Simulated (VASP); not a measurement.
Output of a VASP run:

File OUTCAR:
```
 ion  position               nearest neighbor table
   1  0.250  0.250  0.250-   3 2.77   3 2.77   3 2.77   3 2.77   2 3.19   2 3.19   2 3.19   2 3.19
                             2 3.19   2 3.19
   2  0.750  0.750  0.750-   3 2.77   3 2.77   3 2.77   3 2.77   1 3.19   1 3.19   1 3.19   1 3.19
                             1 3.19   1 3.19
   3  0.000  0.000  0.000-   2 2.77   2 2.77   2 2.77   1 2.77   2 2.77   1 2.77   1 2.77   1 2.77
  LATTYP: Found a face centered cubic cell.
 ALAT       =     6.3900000000
 Subroutine PRICEL returns:
 Original cell was already a primitive cell.
 Subroutine GETGRP returns: Found 48 space group operations
The static configuration has the point symmetry O_h .
The dynamic configuration has the point symmetry O_h .
 Subroutine INISYM returns: Found 48 space group operations
 Subroutine IBZKPT returns following result:
 Found     20 irreducible k-points:

 Following reciprocal coordinates:
            Coordinates               Weight
  0.000000  0.000000  0.000000      1.000000
  0.142857  0.000000  0.000000      8.000000
  0.285714  0.000000  0.000000      8.000000
  0.428571  0.000000  0.000000      8.000000
  0.142857  0.142857  0.000000      6.000000
  0.285714  0.142857  0.000000     24.000000
  0.428571  0.142857  0.000000     24.000000
 -0.428571  0.142857  0.000000     24.000000
 -0.285714  0.142857  0.000000     24.000000
 -0.142857  0.142857  0.000000     12.000000
  0.285714  0.285714  0.000000      6.000000
  0.428571  0.285714  0.000000     24.000000
 -0.428571  0.285714  0.000000     24.000000
 -0.285714  0.285714  0.000000     12.000000
  0.428571  0.428571  0.000000      6.000000
 -0.428571  0.428571  0.000000     12.000000
  0.428571  0.285714  0.142857     24.000000
 -0.428571  0.285714  0.142857     48.000000
 -0.428571  0.428571  0.142857     24.000000
 -0.285714  0.428571  0.142857     24.000000
   k-points           NKPTS =     20   k-points in BZ     NKDIM =     20   number of bands    NBANDS=     13
   number of dos      NEDOS =    301   number of ions     NIONS =      3
   total plane-waves  NPLWV =  21952
   dimension x,y,z NGX =    28 NGY =   28 NGZ =   28
   dimension x,y,z NGXF=    56 NGYF=   56 NGZF=   56
   ions per type =               2   1
   PREC   = accura    normal or accurate (medium, high low for compatibility)
   ISTART =      0    job   : 0-new  1-cont  2-samecut
   ICHARG =      2    charge: 1-file 2-atom 10-const
   ISPIN  =      1    spin polarized calculation?
   LNONCOLLINEAR =      F non collinear calculations
   LSORBIT =      F    spin-orbit coupling
   INIWAV =      1    electr: 0-lowe 1-rand  2-diag
   ENCUT  =  300.0 eV  22.05 Ry    4.70 a.u.   6.38  6.38  6.38*2*pi/ulx,y,z
   NELM   =    100;   NELMIN=  2; NELMDL= -5     # of ELM steps
   EDIFF  = 0.1E-05   stopping-criterion for ELM
   LREAL  =      F    real-space projection
   NLSPLINE    = F    spline interpolate recip. space projectors
   LMAXMIX     =    4 max onsite mixed and CHGCAR
   VOSKOWN=      0    Vosko Wilk Nusair interpolation
   EDIFFG = 0.1E-04   stopping-criterion for IOM
   NSW    =      0    number of steps for IOM
   NBLOCK =      1;   KBLOCK =      1    inner block; outer block
   IBRION =     -1    ionic relax: 0-MD 1-quasi-New 2-CG
   NFREE  =      0    steps in history (QN), initial steepest desc. (CG)
   ISIF   =      2    stress and relaxation
   ISYM   =      2    0-nonsym 1-usesym 2-fastsym
   TEIN   =    0.0    initial temperature
   TEBEG  =    0.0;   TEEND  =   0.0 temperature during run
   SMASS  =  -3.00    Nose mass-parameter (am)
   PSTRESS=    0.0 pullay stress
   NELECT =      18.0000    total number of electrons
   EFERMI =   0.00;   METHOD = LEGACY
   ISMEAR =    -1;   SIGMA  =   0.02  broadening in eV -4-tet -1-fermi 0-gaus
   IALGO  =     38    algorithm
   LDIAG  =      T    sub-space diagonalisation (order eigenvalues)
   IMIX   =      4    mixing-type and parameters
     AMIX     =   0.40;   BMIX     =  1.00
     AMIX_MAG =   1.60;   BMIX_MAG =  1.00
     AMIN     =   0.10
   GGA     = PE    functional components
...
```

OSZICAR:
```
       N       E                     dE             d eps       ncg     rms          rms(c)
DAV:   1     0.673025812338E+02    0.67303E+02   -0.70526E+03   555   0.166E+03
DAV:   2    -0.908990687572E+00   -0.68212E+02   -0.66459E+02   550   0.338E+02
DAV:   3    -0.864079327919E+01   -0.77318E+01   -0.77122E+01   650   0.865E+01
DAV:   4    -0.882374104026E+01   -0.18295E+00   -0.18291E+00   610   0.136E+01
DAV:   5    -0.882751414122E+01   -0.37731E-02   -0.37731E-02   643   0.205E+00    0.325E+00
DAV:   6    -0.842801435715E+01    0.39950E+00   -0.56653E-01   625   0.409E+00    0.171E+00
DAV:   7    -0.834568117374E+01    0.82333E-01   -0.28196E-01   640   0.360E+00    0.537E-01
DAV:   8    -0.834650878161E+01   -0.82761E-03   -0.17242E-02   625   0.216E+00    0.125E-01
DAV:   9    -0.834642925536E+01    0.79526E-04   -0.11447E-03   645   0.616E-01    0.254E-02
DAV:  10    -0.834644980416E+01   -0.20549E-04   -0.64223E-05   580   0.804E-02    0.110E-02
DAV:  11    -0.834645643825E+01   -0.66341E-05   -0.13651E-05   580   0.435E-02    0.293E-03
DAV:  12    -0.834645661569E+01   -0.17744E-06   -0.14717E-06   455   0.145E-02
   1 F= -.83464566E+01 E0= -.83464531E+01  d E =-.693353E-05
```

### OUTCAR
```
------------------------ aborting loop because EDIFF is reached ----------------------------------------
  FORCE on cell =-STRESS in cart. coord.  units (eV):
  Direction    XX          YY          ZZ          XY          YZ          ZX
  --------------------------------------------------------------------------------------
  Total        0.0133647      0.0133647      0.0133647     -0.0000000      0.0000000      0.0000000
  in kB        0.3282678      0.3282678      0.3282678     -0.0000000      0.0000000      0.0000000
  external PRESSURE =       0.3282678 kB  Pullay stress =       0.0000000 kB
  volume of cell :       65.23
      direct lattice vectors                 reciprocal lattice vectors
     0.000000000  3.195000000  3.195000000    -0.156494523  0.156494523  0.156494523
     3.195000000  0.000000000  3.195000000     0.156494523 -0.156494523  0.156494523
     3.195000000  3.195000000  0.000000000     0.156494523  0.156494523 -0.156494523
  FREE ENERGIE OF THE ION-ELECTRON SYSTEM (eV)
  ---------------------------------------------------
  free  energy   TOTEN  =        -8.3464566157 eV

  energy  without entropy=       -8.3464496822  energy(sigma->0) =       -8.34645315
```
(Selected blocks of OUTCAR.)

POSCAR:
```
Mg2Ge
1
    0.0000000000     3.1950000000     3.1950000000
    3.1950000000     0.0000000000     3.1950000000
    3.1950000000     3.1950000000     0.0000000000
Mg Ge
2 1
Direct
  0.2500000000   0.2500000000   0.2500000000
  0.7500000000   0.7500000000   0.7500000000
  0.0000000000   0.0000000000   0.0000000000
```

Question: Reconstruct the remaining input files.

Answer: Several could match; the one computed here: the input of the run itself, PBE GGA, plane waves, VASP's PBE PAW potentials (set 64).

**KPOINTS**
```
Automatic mesh
0
Gamma
7 7 7
0 0 0
```

**INCAR**
```
LCHARG = .FALSE.
LREAL = .FALSE.
ALGO = Normal   # blocked Davidson
EDIFF = 1E-6   # SCF stop (eV)
ENCUT = 300   # plane-wave cut-off (eV)
ISMEAR = -1   # Fermi-Dirac
NELM = 100   # most electronic steps
LWAVE = .FALSE.
ISIF = 2   # forces and stress, cell fixed
SYSTEM = Mg2Ge
GGA = PE
LMAXMIX = 4   # l cut-off of mixed one-centre charges
LASPH = .TRUE.   # aspherical one-centre terms
PREC = Accurate
SIGMA = 0.02   # width (eV)
```

POTCAR, in this order: Mg Ge_d (PBE.64 set). Program: vasp_std.

At this cut-off the stress carries a Pulay error, which pulls relaxed volumes low.

The structure is a typed Mg2Ge crystal (Fm-3m). The cell was not relaxed at this level.
